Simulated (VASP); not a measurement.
Input for VASP

File KPOINTS:
```
Automatic mesh
0
gamma
12 12 12
```

POSCAR:
```
ZrN
1
    0.0000000000     2.2978447746     2.2978447746
    2.2978447746    -0.0000000000     2.2978447746
    2.2978447746     2.2978447746     0.0000000000
Zr N
1 1
Direct
 -0.0435190406  -0.0435190406   0.0435190406
  0.5000000000   0.5000000000   0.5000000000
```

**INCAR**
```
PREC = Accurate
ENCUT = 600   ! plane-wave cut-off (eV)
ISMEAR = 1
ALGO = Normal
LREAL = .False.
GGA = PE   ! PBE
LMAXMIX = 4   ! l cut-off of mixed one-centre charges
LCHARG = .False.
LWAVE = .False.
EDIFF = 1E-7   ! SCF stop (eV)
SYSTEM = ZrN
SIGMA = 0.1   ! width (eV)
ISIF = 2
NELM = 100   ! most electronic steps
LASPH = .True.   ! aspherical one-centre terms
```

POTCAR, in this order: Zr_sv N (PBE.64 set). Program: vasp_std.

Q: Write an equivalent input for Quantum ESPRESSO's pw.x.

A: One equivalent input (not run):
```
&CONTROL
  calculation = 'scf'
  pseudo_dir = './pseudo'
  outdir = './out'
  tprnfor = .true.
  tstress = .true.
/
&SYSTEM
  ibrav = 0
  nat = 2
  ntyp = 2
  ecutwfc = 84
  occupations = 'smearing'
  smearing = 'methfessel-paxton'
  degauss = 0.00735
  input_dft = 'pbe'
/
&ELECTRONS
  conv_thr = 7.3e-09
  electron_maxstep = 100
/
ATOMIC_SPECIES
  Zr 91.224 Zr.upf
  N 14.007 N.upf
CELL_PARAMETERS angstrom
     0.0000000    2.2978448    2.2978448
     2.2978448   -0.0000000    2.2978448
     2.2978448    2.2978448    0.0000000
ATOMIC_POSITIONS crystal
  Zr  -0.0435190 -0.0435190  0.0435190
  N    0.5000000  0.5000000  0.5000000
K_POINTS automatic
  12 12 12 0 0 0
```
Limits of the translation: the potentials are each code's own (VASP's PAW set, PseudoDojo norm-conserving files in pw.x), so ENCUT and ecutwfc are chosen apart and not converted; conv_thr bounds pw.x's estimated SCF error, while EDIFF bounds the energy change between steps.

The compound is ZrN in the rock salt structure. This cell was strained or had an atom moved on purpose.
